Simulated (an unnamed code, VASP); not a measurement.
# ZrSe2: VASP beside the unnamed code, part 3 of 3

Wanted: the spread between two codes on one cell, functional and k mesh. The cell is taken from a series of runs on this material, whose earlier steps may have relaxed, scaled, displaced or heated it; both programs get it as it stands.

VASP 6.6.1 and the unnamed code.

So far: Starting point; the unnamed code: zone-centre phonons, LDA, pair 1; VASP: zone-centre phonons, LDA, pair 1; Comparison.

## Step 5: VASP: zone-centre phonons, LDA, pair 2

Level of this step: LDA; plane waves and PAW (Zr_sv, Se) (VASP).

Second derivatives magnify differences that forces hide, and they need a tight electronic threshold.

INCAR reads:

```
SYSTEM = ZrSe2
PREC = Accurate
ENCUT = 500
EDIFF = 1E-08
NELM = 120
ISMEAR = 0
SIGMA = 0.01
LREAL = .FALSE.
ALGO = Normal
GGA = PW92
NBANDS = 18
LASPH = .TRUE.
LORBIT = 11
LWAVE = .FALSE.
LCHARG = .FALSE.
ISIF = 2
IBRION = 8
GGA_COMPAT = .FALSE.
EFERMI = MIDGAP
NELMDL = -8
KPAR = 2
```

POSCAR reads:

```
ZrSe2
1.0
    3.6130792839      0.0000000000      0.0000000000
   -1.8065396420      3.1290184457      0.0000000000
    0.0000000000      0.0000000000     30.4600000000
Zr Se
1 2
Direct
    0.3333333333      0.6666666667      0.3282994091
    0.6666666666      0.3333333334      0.3832112574
    0.6666666666      0.3333333334      0.2733875608
```

KPOINTS reads:

```
Automatic mesh
0
Gamma
9 9 1
0 0 0
```

PAW data sets: Zr_sv and Se (LDA family, release 64).

On the command line:

```
$ mpirun -np 2 vasp_std
```

Numbers of over 12 decimals in the logs are rounded to 6 here.

Output:

```text
[banner, memory and clock lines left out]
running    2 mpi-ranks, on    1 nodes
[...]
[... a notice as in an earlier step ...]

 LDA part: xc-table for (Slater(with rela. corr.)+PW92), standard interpolation
 POSCAR, INCAR and KPOINTS ok, starting setup
[...]
entering main loop
       N       E                     dE             d eps       ncg     rms          rms(c)
DAV:   1     0.152160998878E+03    0.15216E+03   -0.10065E+04   568   0.943E+02
DAV:   2    -0.404575874377E+01   -0.15621E+03   -0.15336E+03   608   0.210E+02
DAV:   3    -0.222188092893E+02   -0.18173E+02   -0.18127E+02   794   0.624E+01
DAV:   4    -0.225566144520E+02   -0.33781E+00   -0.33708E+00   624   0.933E+00
[...]
DAV:  27    -0.210435866244E+02   -0.68122E-07    0.67696E-10   432   0.889E-05    0.434E-05
DAV:  28    -0.210435866621E+02   -0.37714E-07    0.93447E-10   336   0.623E-05    0.143E-05
DAV:  29    -0.210435866679E+02   -0.57685E-08    0.11133E-09   282   0.239E-05
   1 F= -.21043587E+02 E0= -.21043587E+02  d E =0.000000E+00
[...]
RMM:  14    -0.788157587065E-01   -0.19864E-07   -0.90719E-08  3757   0.593E-05    0.599E-06
RMM:  15    -0.788157643200E-01   -0.56135E-08    0.21584E-07  3850   0.322E-05    0.612E-06
RMM:  16    -0.788157602398E-01    0.40802E-08   -0.13809E-08  3720   0.177E-05    0.302E-06
 first order change of Fermi-energy   0.64817E-04
 force on displaced ion       2 direction 1 :  -2.586   0.004   0.005
 Linear response progress:
  Degree of freedom:   4/  4
       N       E                     dE             d eps       ncg     rms          rms(c)
RMM:   1    -0.128508073752E+00   -0.12851E+00   -0.11035E-02  1075   0.132E+00
RMM:   2    -0.121137823436E+00    0.73703E-02   -0.76176E-03   820   0.387E-01    0.185E-01
RMM:   3    -0.121008242415E+00    0.12958E-03   -0.89935E-04   811   0.145E-01    0.127E-01
RMM:   4    -0.121037443669E+00   -0.29201E-04   -0.34464E-04   893   0.754E-02    0.541E-02
[...]
RMM:  18    -0.121059501860E+00   -0.15584E-07   -0.14092E-07  1005   0.235E-05    0.284E-06
RMM:  19    -0.121059513941E+00   -0.12081E-07    0.88933E-09   889   0.193E-05    0.252E-06
RMM:  20    -0.121059513633E+00    0.30751E-09   -0.30429E-09   882   0.143E-05    0.104E-06
 first order change of Fermi-energy  -0.14141E+00
 force on displaced ion       2 direction 3 :  -0.000   0.000 -10.470
 Linear response finished
```

From OUTCAR (step 5):

```text
  Total        0.0709405      0.0709405      0.1002509     -0.0000000      0.0000000      0.0000000
  in kB        0.3300575      0.3300575      0.4664265     -0.0000000      0.0000000      0.0000000
  external PRESSURE =       0.3755138 kB  Pullay stress =       0.0000000 kB

 POSITION                                       TOTAL-FORCE (eV/Angst)
 -----------------------------------------------------------------------------------
     -0.00000      2.08601     10.00000        -0.000000      0.000000      0.000000
      1.80654      1.04301     11.67261         0.000000     -0.000000      0.033008
      1.80654      1.04301      8.32739         0.000000     -0.000000     -0.033008
 -----------------------------------------------------------------------------------
    total drift:                                0.000001     -0.000000      0.000022

[... 2 further parts left out ...]
```

## Step 6: unnamed code: zone-centre phonons, LDA, pair 2

The same cell, functional (in two slightly different forms) and mesh now go to the unnamed code, which takes its cutoff from its data sets.

The cell is taken from a series of runs on this material, whose earlier steps may have relaxed, scaled, displaced or heated it; both programs get it as it stands.

input.yaml reads:

```yaml
crystal:
  lattice:
    - [3.6130792839, 0.0, 0.0]
    - [-1.806539642, 3.1290184457, 0.0]
    - [0.0, 0.0, 30.46]
  atoms:
    - { symbol: Zr, position: [0.3333333333, 0.6666666667, 0.3282994091] }
    - { symbol: Se, position: [0.6666666667, 0.3333333333, 0.3832112574] }
    - { symbol: Se, position: [0.6666666667, 0.3333333333, 0.2733875608] }
  periodic: [true, true, false]
kpoints:
  mp_grid: { grid: [9, 9, 1] }
hamiltonian:
  xc: lda
  pseudopotentials: { kind: paw, paw: { folder: soft_1 }, xc_functional: pbe }
scf:
  occupations: { method: fixed }
output:
  eigenvalues: true
phonons:
  method: dfpt
```

On the command line:

```
$ dft run input.yaml --threads 4 --pin off --max-ram 16384MiB --backend cpu --events-out ev --progress --plain --runs-dir out
```

Output:

```text
[...]
Crystal: 3 atoms, lattice volume = 344.362 Å³
Basis set: ecut = 420 eV, 6629 PW (Γ), exchange–correlation on 50×50×432 points (8 copies of the dense FFT grid, shifted against one another)
Bands: 27, of which v1, the nominal top of the filled ones, is band 22 counted from 1 (21 counted from 0)
Symmetry: 12 space group operations
[...]
k-point 2: bands = [... 18 lower, -8.2497, -7.4097, -7.2761, -6.6862, -5.3163, -2.9272, -2.8977, -2.7161, ... 1 higher]
  k-point 24: bands = [... 18 lower, -9.0527, -8.1943, -7.8077, -6.7649, -5.5780, -2.9344, -2.5022, -2.2405, ... 1 higher]
[...]
ASR residual: 1.200e-4 → 0.000e0 eV/Å²; symmetrization residual: 4.064e-5 eV/Å²
[...]
ASR residual per site (eV/Å²): 1.20e-4 9.84e-5 1.13e-4
  Γ frequencies (cm⁻¹): 0.00 0.00 0.00 64.17 64.17 191.96 191.96 217.26 259.51
[...]
[key lines of the parts left out:]
SCF converged after 11 iterations
Free energy (F): -14847.461401 eV
Fermi energy:    -6.473628 eV
```

It took 65 s on 4 threads of Arm Neoverse V1, shared host; peak memory 1.2 GiB.

## Step 7: Comparison

What differs besides the data sets and the points named for the pairs above, as far as they apply: the data sets hold 44 valence electrons in the unnamed code (on its PAW soft_1 files) and 24 in VASP. Total energies have different zeros and are not compared.

The two programs side by side:

| quantity | unnamed code | VASP | difference |
| --- | --- | --- | --- |
| optical mode 1 to 2 (cm⁻¹) | 64.2 | 64.7 | -0.77 % |
| optical mode 3 to 4 (cm⁻¹) | 192.0 | 193.0 | -0.54 % |
| optical mode 5 (cm⁻¹) | 217.3 | 217.9 | -0.29 % |
| optical mode 6 (cm⁻¹) | 259.5 | 259.4 | +0.03 % |

Modes are paired by rising frequency, not by their patterns, so a pair may set unlike modes beside each other; they are those without the splitting of longitudinal modes. Where the cell holds vacuum, a pressure given here is an average over it and none of the material.

## Step 8: unnamed code: zone-centre phonons, LDA, pair 3

Second derivatives magnify differences that forces hide, and they need a tight electronic threshold.

The cell is taken from a series of runs on this material, whose earlier steps may have relaxed, scaled, displaced or heated it; both programs get it as it stands.

input.yaml, the sections that differ from step 6:

```yaml
crystal:
  lattice:
    - [3.6492100767, 0.0, 0.0]
    - [-1.8246050384, 3.1290184457, 0.0]
    - [0.0, 0.0, 30.46]
  atoms:
    - { symbol: Zr, position: [0.3325669136, 0.6651338272, 0.3282994091] }
    - { symbol: Se, position: [0.6670498765, 0.334099753, 0.3830430959] }
    - { symbol: Se, position: [0.6670498765, 0.334099753, 0.2735557223] }
  periodic: [true, true, false]
# kpoints, hamiltonian, scf, output, phonons: as in step 6
```

Output:

```text
[...]
Crystal: 3 atoms, lattice volume = 347.806 Å³
Basis set: ecut = 420 eV, 6709 PW (Γ), exchange–correlation on 50×50×432 points (8 copies of the dense FFT grid, shifted against one another)
Bands: 27, of which v1, the nominal top of the filled ones, is band 22 counted from 1 (21 counted from 0)
Symmetry: 4 space group operations
[...]
k-point 2: bands = [... 18 lower, -8.2326, -7.4975, -7.3697, -6.6710, -5.2984, -2.9791, -2.9249, -2.7846, ... 1 higher]
  k-point 24: bands = [... 18 lower, -9.0704, -8.1795, -7.8462, -6.7698, -5.5819, -2.9572, -2.6405, -2.2661, ... 1 higher]
[...]
ASR residual: 4.274e-4 → 0.000e0 eV/Å²; symmetrization residual: 1.286e-5 eV/Å²
[...]
ASR residual per site (eV/Å²): 4.27e-4 1.56e-4 1.58e-4
  Γ frequencies (cm⁻¹): 0.00 0.00 0.00 58.62 62.97 190.22 193.97 216.62 256.35
[...]
[key lines of the parts left out:]
SCF converged after 10 iterations
Free energy (F): -14847.458714 eV
Fermi energy:    -6.479398 eV
```

Wall time 78 s (4 threads of Arm Neoverse V1, shared host); peak memory 1.2 GiB.

## Step 9: VASP: zone-centre phonons, LDA, pair 3

The same cell, functional (in two slightly different forms) and mesh now go to VASP, with its own data sets.

INCAR is that of step 5.

POSCAR reads:

```
ZrSe2
1.0
    3.6492100767      0.0000000000      0.0000000000
   -1.8246050384      3.1290184457      0.0000000000
    0.0000000000      0.0000000000     30.4600000000
Zr Se
1 2
Direct
    0.3325669136      0.6651338272      0.3282994091
    0.6670498765      0.3340997530      0.3830430959
    0.6670498765      0.3340997530      0.2735557223
```

KPOINTS is that of step 5.

On the command line:

```
$ mpirun -np 2 vasp_std
```

Output:

```text
[... set-up lines as in an earlier step ...]
 entering main loop
       N       E                     dE             d eps       ncg     rms          rms(c)
DAV:   1     0.163530827412E+03    0.16353E+03   -0.95949E+03  1180   0.925E+02
DAV:   2    -0.267444872281E+01   -0.16621E+03   -0.16283E+03  1252   0.214E+02
DAV:   3    -0.219870869623E+02   -0.19313E+02   -0.19217E+02  1664   0.660E+01
DAV:   4    -0.225820535368E+02   -0.59497E+00   -0.59344E+00  1280   0.104E+01
[...]
DAV:  27    -0.210413784963E+02   -0.44526E-07    0.79443E-10   744   0.113E-04    0.547E-05
DAV:  28    -0.210413785264E+02   -0.30153E-07    0.99874E-10   722   0.451E-05    0.129E-05
DAV:  29    -0.210413785324E+02   -0.59949E-08    0.11033E-09   594   0.206E-05
   1 F= -.21041379E+02 E0= -.21041379E+02  d E =0.000000E+00
 Linear response reoptimize wavefunctions to high precision
DAV:   1    -0.210413785345E+02   -0.20823E-08    0.11278E-09   716   0.119E-05
DAV:   2    -0.210413785345E+02    0.18190E-10    0.11376E-09   552   0.415E-06
[...]
RMM:  14    -0.788957728556E-01    0.94029E-08   -0.17800E-07  2303   0.496E-05    0.516E-06
RMM:  15    -0.788957866725E-01   -0.13817E-07    0.20647E-07  2220   0.280E-05    0.249E-06
RMM:  16    -0.788957835028E-01    0.31696E-08   -0.19684E-08  2249   0.153E-05    0.620E-07
 first order change of Fermi-energy  -0.25879E+00
 force on displaced ion       2 direction 2 :   0.000  -2.446  -0.080
 Linear response progress:
  Degree of freedom:   6/  6
       N       E                     dE             d eps       ncg     rms          rms(c)
RMM:   1    -0.127992391636E+00   -0.12799E+00   -0.10992E-02  2276   0.131E+00
RMM:   2    -0.120641477636E+00    0.73509E-02   -0.77120E-03  1731   0.390E-01    0.181E-01
RMM:   3    -0.120510198643E+00    0.13128E-03   -0.92350E-04  1720   0.146E-01    0.124E-01
RMM:   4    -0.120540638708E+00   -0.30440E-04   -0.34315E-04  1916   0.744E-02    0.525E-02
[...]
RMM:  16    -0.120561809795E+00   -0.28113E-07   -0.42863E-08  2209   0.638E-05    0.146E-05
RMM:  17    -0.120561856796E+00   -0.47001E-07    0.19439E-08  1994   0.562E-05    0.618E-06
RMM:  18    -0.120561865495E+00   -0.86988E-08   -0.12857E-08  2178   0.242E-05    0.343E-06
 first order change of Fermi-energy  -0.17334E+00
 force on displaced ion       2 direction 3 :   0.000  -0.030 -10.328
 Linear response finished
```

From OUTCAR (step 9):

```text
  Total       -0.4673362     -0.1424707      0.0975023      0.0000000      0.0000000      0.0000000
  in kB       -2.1527971     -0.6562951      0.4491472      0.0000000      0.0000000      0.0000000
  external PRESSURE =      -0.7866484 kB  Pullay stress =       0.0000000 kB

 POSITION                                       TOTAL-FORCE (eV/Angst)
 -----------------------------------------------------------------------------------
     -0.00000      2.08122     10.00000         0.000000     -0.000536      0.000000
      1.82461      1.04540     11.66749        -0.000000      0.000268      0.032186
      1.82461      1.04540      8.33251        -0.000000      0.000268     -0.032186
 -----------------------------------------------------------------------------------
    total drift:                                0.000000     -0.000195      0.000020

[... 1 part as in an earlier step ...]

[... 1 further part left out ...]
```

## Step 10: Side by side

What differs besides the data sets and the points named for the pairs above, as far as they apply: the data sets hold 44 valence electrons in the unnamed code (on its PAW soft_1 files) and 24 in VASP. Total energies have different zeros and are not compared.

Both answers:

| quantity | unnamed code | VASP | difference |
| --- | --- | --- | --- |
| optical mode 1 (cm⁻¹) | 58.6 | 58.8 | -0.31 % |
| optical mode 2 (cm⁻¹) | 63.0 | 63.1 | -0.20 % |
| optical mode 3 (cm⁻¹) | 190.2 | 191.2 | -0.52 % |
| optical mode 4 (cm⁻¹) | 194.0 | 195.2 | -0.62 % |
| optical mode 5 (cm⁻¹) | 216.6 | 217.1 | -0.23 % |
| optical mode 6 (cm⁻¹) | 256.4 | 256.2 | +0.07 % |

Modes are paired by rising frequency, not by their patterns, so a pair may set unlike modes beside each other; they are those without the splitting of longitudinal modes. Where the cell holds vacuum, a pressure given here is an average over it and none of the material.

## Step 11: Outcome

```json
{
  "r.m.s. difference of the optical zone-centre modes, each program's sorted by frequency (zone-centre phonons, LDA, pair 1)": "0.91 cm⁻¹",
  "difference in optical mode 2 (zone-centre phonons, LDA, pair 1)": "-1.1 %",
  "r.m.s. difference of the optical zone-centre modes, each program's sorted by frequency (zone-centre phonons, LDA, pair 2)": "0.72 cm⁻¹",
  "difference in optical mode 1 to 2 (zone-centre phonons, LDA, pair 2)": "-0.8 %",
  "r.m.s. difference of the optical zone-centre modes, each program's sorted by frequency (zone-centre phonons, LDA, pair 3)": "0.68 cm⁻¹",
  "difference in optical mode 4 (zone-centre phonons, LDA, pair 3)": "-0.6 %"
}
```

In words: The r.m.s. difference of the optical zone-centre modes, each program's sorted by frequency is 0.91 cm⁻¹ (zone-centre phonons, LDA, pair 1). The data sets hold unlike numbers of valence electrons (44 in the unnamed code and 24 in VASP), so part of the differences may come from the potentials. Among the rows given in per cent, the largest difference of the zone-centre phonons, LDA, pair 1 pair is in optical mode 2, -1.1 %. Among the rows given in per cent, the largest difference of the zone-centre phonons, LDA, pair 2 pair is in optical mode 1 to 2, -0.8 %. Among the rows given in per cent, the largest difference of the zone-centre phonons, LDA, pair 3 pair is in optical mode 4, -0.6 %. Such differences can come from data sets, numerical settings and the points named under the comparisons, not from the functional's error against experiment.

[Lines on the potential files, build, host, timing and source positions are cut from VASP's logs without a mark.]

[Logs are printed without paths, hosts, clocks, repeated set-up lines and the standing remarks that a program may print on its own settings, such as how far it seeks lower states.]

[Hosts, paths, dates, database ids (printed as entryN), source tags and the programs' standing remarks are cut or masked in the printed files.]

[VASP runs that did not converge can be left out without a line of their own.]
